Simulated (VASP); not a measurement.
# Ta2CF2 in VASP: further runs

Runs on Ta2CF2. Level: PBE+D3(BJ). Tasks: single point.

Everything below comes from runs of VASP 6.6.1. Logs are shortened: lines on timing, memory, paths and dates and some standing lists are left out, and cuts for length are marked.

### Step 1. The structure

The cell holds a slab with vacuum, 5 atoms: a = 3.097 Å, b = 3.097 Å, c = 34.000 Å, α = 90.00°, β = 90.00°, γ = 120.00°.

The cell was built by a generator and needn't be a form met in nature.

### Step 2. Single point, PBE+D3(BJ)

Input file INCAR:

```
SYSTEM = Ta2CF2
PREC = Accurate
ENCUT = 520
EDIFF = 1E-6
ISMEAR = 0
SIGMA = 0.1
LREAL = .FALSE.
LASPH = .TRUE.
NELM = 100
ALGO = Fast
ISIF = 2
LWAVE = .FALSE.
LCHARG = .FALSE.
LDIPOL = .TRUE.
IDIPOL = 3
DIPOL = 0.5 0.5 0.500
GGA = PE
IVDW = 12
NBANDS = 28
```

Input file KPOINTS:

```
regular mesh
0
G
  15 15 1
  0 0 0
```

Input file POSCAR:

```
Ta2CF2
1.0
    3.0970000000      0.0000000000      0.0000000000
   -1.5485000000      2.6820806755      0.0000000000
    0.0000000000      0.0000000000     34.0000000000
Ta C F
2 1 2
Direct
    0.3333333333      0.6666666667      0.5418021132
    0.6666666667      0.3333333333      0.4581978868
    0.0000000000      0.0000000000      0.5000000000
    0.0000000000      0.0000000000      0.5864852941
    0.0000000000      0.0000000000      0.4135147059
```

Potentials or basis: VASP PAW PBE potentials, release 64 (Ta_pv, C, F).

Started as:

```bash
$ cat potpaw_PBE.64/Ta_pv/POTCAR potpaw_PBE.64/C/POTCAR potpaw_PBE.64/F/POTCAR > POTCAR
$ mpirun -np 1 vasp_std > vasp.out
```

OUTCAR:

```text
SYSTEM = Ta2CF2
   PREC = Accurate
   ENCUT = 520
   EDIFF = 1E-6
   ISMEAR = 0
   LREAL = .FALSE.
   LASPH = .TRUE.
   NELM = 100
   ISIF = 2
   GGA = PE
   IVDW = 12
 IVDW          = 12

 ion  position               nearest neighbor table
   1  0.333  0.667  0.542-   3 2.28   3 2.28   3 2.28   4 2.35   4 2.35   4 2.35   2 3.36   2 3.36
                             2 3.36
   2  0.667  0.333  0.458-   3 2.28   3 2.28   3 2.28   5 2.35   5 2.35   5 2.35   1 3.36   1 3.36
                             1 3.36
   3  0.000  0.000  0.500-   1 2.28   2 2.28   1 2.28   2 2.28   2 2.28   1 2.28
   4  0.000  0.000  0.586-   1 2.35   1 2.35   1 2.35
   5  0.000  0.000  0.414-   2 2.35   2 2.35   2 2.35

  LATTYP: Found a hexagonal cell.
 ALAT       =     3.0970000000
 C/A-ratio  =    10.9783661608

  Lattice vectors:

 A1 = (   3.0970000000,   0.0000000000,   0.0000000000)
 A2 = (  -1.5485000000,   2.6820806755,   0.0000000000)
 A3 = (   0.0000000000,   0.0000000000,  34.0000000000)

Analysis of symmetry for initial positions (statically):
=====================================================================
 Subroutine PRICEL returns:
 Original cell was already a primitive cell.

 Routine SETGRP: Setting up the symmetry group for a
 hexagonal supercell.

 Subroutine GETGRP returns: Found 12 space group operations
 (whereof 12 operations were pure point group operations)
 out of a pool of 24 trial point group operations.

The static configuration has the point symmetry D_3d.

Analysis of symmetry for dynamics (positions and initial velocities):
=====================================================================
 Subroutine PRICEL returns:
 Original cell was already a primitive cell.

 Routine SETGRP: Setting up the symmetry group for a
 hexagonal supercell.

 Subroutine GETGRP returns: Found 12 space group operations
 (whereof 12 operations were pure point group operations)
 out of a pool of 24 trial point group operations.

The dynamic configuration has the point symmetry D_3d.

 Subroutine INISYM returns: Found 12 space group operations
 (whereof 12 operations are pure point group operations),
 and found     1 'primitive' translations

----------------------------------------------------------------------------------------

                                     Primitive cell

  volume of cell :     282.4177

  direct lattice vectors                    reciprocal lattice vectors
     3.097000000  0.000000000  0.000000000     0.322893122  0.186422431  0.000000000
    -1.548500000  2.682080675  0.000000000     0.000000000  0.372844862  0.000000000
     0.000000000  0.000000000 34.000000000     0.000000000  0.000000000  0.029411765

  length of vectors
     3.097000000  3.097000000 34.000000000     0.372844862  0.372844862  0.029411765

  position of ions in fractional coordinates (direct lattice)
     0.333333333  0.666666667  0.541802113
     0.666666667  0.333333333  0.458197887
     0.000000000  0.000000000  0.500000000
     0.000000000  0.000000000  0.586485294
     0.000000000  0.000000000  0.413514706

  ion indices of the primitive-cell ions
   primitive index   ion index
                 1           1
                 2           2
                 3           3
                 4           4
                 5           5

----------------------------------------------------------------------------------------

 KPOINTS: regular mesh

Automatic generation of k-mesh.
 Grid dimensions read from file:
 generate k-points for:   15   15    1

 Generating k-lattice:

  Cartesian coordinates                     Fractional coordinates (reciprocal lattice)
     0.021526208  0.012428162  0.000000000     0.066666667  0.000000000  0.000000000
     0.000000000  0.024856324  0.000000000     0.000000000  0.066666667  0.000000000
     0.000000000  0.000000000  0.029411765     0.000000000  0.000000000  1.000000000

  Length of vectors
     0.024856324  0.024856324  0.029411765

  Shift w.r.t. Gamma in fractional coordinates (k-lattice)
     0.000000000  0.000000000  0.000000000

 Subroutine IBZKPT returns following result:
 ===========================================

 Found     27 irreducible k-points:

 Following reciprocal coordinates:
            Coordinates               Weight
  0.000000  0.000000  0.000000      1.000000
  0.066667  0.000000  0.000000      6.000000
  0.133333  0.000000  0.000000      6.000000
  0.200000  0.000000  0.000000      6.000000
  0.266667  0.000000  0.000000      6.000000
  0.333333  0.000000  0.000000      6.000000
[... 16 lines left out ...]
  0.333333  0.200000  0.000000     12.000000
  0.400000  0.200000  0.000000      6.000000
 [... further k-points ...]
   k-points           NKPTS =     27   k-points in BZ     NKDIM =     27   number of bands    NBANDS=     28
   number of dos      NEDOS =    301   number of ions     NIONS =      5
   total plane-waves  NPLWV = 147456
   dimension x,y,z NGX =    24 NGY =   24 NGZ =  256
   dimension x,y,z NGXF=    48 NGYF=   48 NGZF=  512
   ions per type =               2   1   2
   NGX,Y,Z   is equivalent  to a cutoff of  12.88, 12.88, 12.52 a.u.
   NGXF,Y,Z  is equivalent  to a cutoff of  25.77, 25.77, 25.03 a.u.
 SYSTEM =  Ta2CF2
   PREC   = accura    normal or accurate (medium, high low for compatibility)
   ISTART =      0    job   : 0-new  1-cont  2-samecut
   ICHARG =      2    charge: 1-file 2-atom 10-const
   ISPIN  =      1    spin polarized calculation?
   LNONCOLLINEAR =      F non collinear calculations
   LSORBIT =      F    spin-orbit coupling
   LASPH  =      T    aspherical Exc in radial PAW
   ENCUT  =  520.0 eV  38.22 Ry    6.18 a.u.   5.76  5.76 63.22*2*pi/ulx,y,z
   NELM   =    100;   NELMIN=  2; NELMDL= -5     # of ELM steps
   EDIFF  = 0.1E-05   stopping-criterion for ELM
   LREAL  =      F    real-space projection
   EDIFFG = 0.1E-04   stopping-criterion for IOM
   NSW    =      0    number of steps for IOM
   IBRION =     -1    ionic relax: 0-MD 1-quasi-New 2-CG
   NFREE  =      0    steps in history (QN), initial steepest desc. (CG)
   ISIF   =      2    stress and relaxation
   ISYM   =      2    0-nonsym 1-usesym 2-fastsym
   POTIM  = 0.5000    time-step for ionic-motion
   TEBEG  =    0.0;   TEEND  =   0.0 temperature during run
   PSTRESS=    0.0 pullay stress
   NELECT =      40.0000    total number of electrons
   NUPDOWN=      -1.0000    fix difference up-down
   EMIN   =  10.00;   EMAX   =-10.00  energy-range for DOS
   EFERMI =   0.00;   METHOD = LEGACY
   ISMEAR =     0;   SIGMA  =   0.10  broadening in eV -4-tet -1-fermi 0-gaus
   EFERMI_NEDOS =   21; number of points for ismear=-14 and -15
   IALGO  =     68    algorithm
   IMIX   =      4    mixing-type and parameters
     AMIX     =   0.40;   BMIX     =  1.00
     AMIX_MAG =   1.60;   BMIX_MAG =  1.00
  volume/ion in A,a.u.               =      56.48       381.17
  Fermi-wavevector in a.u.,A,eV,Ry     =   0.853357  1.612611  9.908014  0.728218
  Thomas-Fermi vector in A             =   1.969787
   LORBIT       =      0    0 simple, 1 ext, 2 COOP (PROOUT), +10 PAW based schemes
   GGA     = PE    functional components
   LHFCALC =     F    Hartree Fock is set to
   AEXX    =    0.0000 exact exchange contribution
   IVDW    =    12    specifies the selected vdW correction
   LEPSILON=     F    determine dielectric tensor
   LRPA    =     F    only Hartree local field effects (RPA)
 non-spin polarized calculation
 RMM-DIIS sequential band-by-band and
 Gauss-broadening in eV      SIGMA  =   0.10
  energy-cutoff  :      520.00
  volume of cell :      282.42
 maximum number of plane-waves:      7638
 NGX is ok and might be reduce to    24
   NGX = 11   NGY = 11   NGZ =127

 dipolmoment           0.000000      0.000000     -0.000000 electrons x Angstroem

 number of electron      39.9999994 magnetization

 dipolmoment           0.000000      0.000000      0.000000 electrons x Angstroem

 Free energy of the ion-electron system (eV)
  ---------------------------------------------------
  ext. energy  EPLUGINS =         0.00000000
  ---------------------------------------------------
  free energy    TOTEN  =       -43.73471373 eV

  energy without entropy =      -43.73064857  energy(sigma->0) =      -43.73268115

 E-fermi :  -2.2843     XC(G=0):  -2.9351

 val. band max:       -2.2889972082   @ k =   0.4667   0.0667   0.0000
 cond. band min:      -2.2273211173   @ k =   0.0667   0.0667   0.0000
 fundamental gap:      0.0616760909
 Fermi energy:        -2.2843415649

 k-point     1 :       0.0000    0.0000    0.0000
  band No.  band energies     occupation
      1     -38.5026      2.00000
      2     -38.3092      2.00000
      3     -37.8135      2.00000
      4     -37.8135      2.00000
      5     -37.8000      2.00000
      6     -37.8000      2.00000
[... 20 lines left out ...]
     27      -0.4378      0.00000
     28       0.0728      0.00000

 k-point     2 :       0.0667    0.0000    0.0000
  band No.  band energies     occupation
      1     -38.4959      2.00000
      2     -38.3064      2.00000
      3     -37.8396      2.00000
      4     -37.8258      2.00000
      5     -37.8202      2.00000
      6     -37.8049      2.00000
[... 20 lines left out ...]
     27      -0.3284      0.00000
     28       0.6025      0.00000

 k-point     3 :       0.1333    0.0000    0.0000
  band No.  band energies     occupation
      1     -38.4768      2.00000
      2     -38.2991      2.00000
      3     -37.9128      2.00000
      4     -37.8977      2.00000
      5     -37.8385      2.00000
      6     -37.8191      2.00000
[... 616 lines left out ...]
      3     -38.2702      2.00000
      4     -38.2374      2.00000
      5     -38.0610      2.00000
      6     -38.0361      2.00000
[... 20 lines left out ...]
     27       2.2059      0.00000
     28       2.7637      0.00000

 k-point    24 :       0.4000    0.2000    0.0000
  band No.  band energies     occupation
      1     -38.3473      2.00000
      2     -38.3434      2.00000
      3     -38.2591      2.00000
      4     -38.2516      2.00000
      5     -38.0750      2.00000
      6     -38.0477      2.00000
[... 20 lines left out ...]
     27       2.2966      0.00000
     28       3.1646      0.00000

 [... further k-points ...]

------------------------ aborting loop because EDIFF is reached ----------------------------------------

 vacuum level on the upper side and lower side of the slab       (xc-potential included)        -0.176        -0.176

 Edisp (eV)   -1.04036

 E8    (eV) :    -0.4973

  FORCE on cell =-STRESS in cart. coord.  units (eV):
  Direction    XX          YY          ZZ          XY          YZ          ZX
  --------------------------------------------------------------------------------------
  -------------------------------------------------------------------------------------
  Total      -9.17283    -9.17283    -9.43466     0.00000     0.00000     0.00000
  in kB     -52.03816   -52.03816   -53.52355     0.00000     0.00000     0.00000
  external pressure =      -52.53 kB  Pullay stress =        0.00 kB

 VOLUME and BASIS-vectors are now :
 -----------------------------------------------------------------------------
  energy-cutoff  :      520.00
  volume of cell :      282.42
      direct lattice vectors                 reciprocal lattice vectors
     3.097000000  0.000000000  0.000000000     0.322893122  0.186422431  0.000000000
    -1.548500000  2.682080675  0.000000000     0.000000000  0.372844862  0.000000000
     0.000000000  0.000000000 34.000000000     0.000000000  0.000000000  0.029411765

 POSITION                                       TOTAL-FORCE (eV/Angst)
 -----------------------------------------------------------------------------------
     -0.00000      1.78805     18.42127        -0.000000      0.000000     -0.842705
      1.54850      0.89403     15.57873         0.000000     -0.000000      0.842705
      0.00000      0.00000     17.00000         0.000000      0.000000      0.000000
      0.00000      0.00000     19.94050        -0.000000      0.000000     -1.176458
      0.00000      0.00000     14.05950         0.000000     -0.000000      1.176458
 -----------------------------------------------------------------------------------
    total drift:                                0.000000     -0.000000      0.000000

  FREE ENERGIE OF THE ION-ELECTRON SYSTEM (eV)
  ---------------------------------------------------
  free  energy   TOTEN  =       -44.7750716713 eV

  energy  without entropy=      -44.7710065094  energy(sigma->0) =      -44.77303909

 vacuum level on the upper side and lower side of the slab         2.211         2.211
```

Run time: 3.8 min. Hardware: 1 thread of AMD EPYC 9R45 (Zen 5), shared host; peak memory 0.46 GiB.

What came out:

```
Free energy                : -44.7751 eV
Largest force              : 1.176 eV/Å
Band gap on the k mesh     : none (metal or under the smearing width)
Dispersion energy per atom : -0.208 eV
```

Forces in eV/Å, atoms in the order of the input:
```
Ta   0.000  0.000 -0.843
Ta   0.000  0.000  0.843
C    0.000  0.000  0.000
F    0.000  0.000 -1.176
F    0.000  0.000  1.176
```

Levels at points of the mesh, in eV from the Fermi level:
```csv
k point,band 17,band 18,band 19,band 20,band 21,band 22,band 23,band 24
"(0.00, 0.00, 0.00)",-3.21,-3.21,-2.27,-0.29,-0.29,0.96,1.23,1.23
```

### Step 3. Single point, PBE+D3(BJ)

This run uses another cell than the first one, of 52.23 Å³/atom, 0.925 times its volume.

Input file INCAR:

```
SYSTEM = Ta2CF2
PREC     = Accurate       ! precision mode
ENCUT    = 520            ! plane-wave cutoff, eV
EDIFF    = 1E-6           ! SCF threshold, eV
ISMEAR   = 0              ! smearing method
SIGMA    = 0.1            ! smearing width, eV
LREAL    = .False.        ! projectors in reciprocal space
LASPH    = .True.         ! aspherical terms in the spheres
NELM     = 100            ! most SCF steps
ALGO     = Fast           ! electronic algorithm
ISIF     = 2              ! what is computed and relaxed
LWAVE    = .False.        ! write WAVECAR
LCHARG   = .False.        ! write CHGCAR
LDIPOL   = .True.       
IDIPOL   = 3            
DIPOL    = 0.5 0.5 0.500
GGA      = PE             ! functional
IVDW     = 12             ! dispersion correction
NBANDS   = 28             ! bands
```

Input file KPOINTS:

```
Automatic mesh
0
Gamma
  15 15 1
  0 0 0
```

Input file POSCAR:

```
Ta2CF2
1.0
    2.9780000000      0.0000000000      0.0000000000
   -1.4890000000      2.5790236525      0.0000000000
    0.0000000000      0.0000000000     34.0000000000
Ta C F
2 1 2
Direct
    0.3333333333      0.6666666667      0.5397336869
    0.6666666667      0.3333333333      0.4602663131
    0.0000000000      0.0000000000      0.5000000000
    0.0000000000      0.0000000000      0.5822058824
    0.0000000000      0.0000000000      0.4177941176
```

Potentials or basis: VASP PAW PBE potentials, release 64 (Ta_pv, C, F).

Started as:

```bash
$ cat potpaw_PBE.64/Ta_pv/POTCAR potpaw_PBE.64/C/POTCAR potpaw_PBE.64/F/POTCAR > POTCAR
$ mpirun -np 1 vasp_std > vasp.out
```

Wall time 4 min (1 thread of AMD EPYC 9R45 (Zen 5), shared host); peak memory 0.46 GiB.

The run converged. Its results:

| Item | Value |
| --- | --- |
| Free energy | -45.3820 eV |
| Largest force | 0.036 eV/Å |
| Band gap on the k mesh | none (metal or under the smearing width) |
| Dispersion energy per atom | -0.231 eV |

Forces in eV/Å, atoms in the order of the input:
```
Ta   0.000  0.000  0.010
Ta   0.000  0.000 -0.010
C    0.000  0.000  0.000
F    0.000  0.000  0.036
F    0.000  0.000 -0.036
```

Levels at points of the mesh, in eV from the Fermi level:
```
           k point  band 18  band 19  band 20  band 21  band 22  band 23
(0.00, 0.00, 0.00)    -3.85    -2.54    -0.41    -0.41     1.11     1.31
```

(Continued in part 2 of 2.)
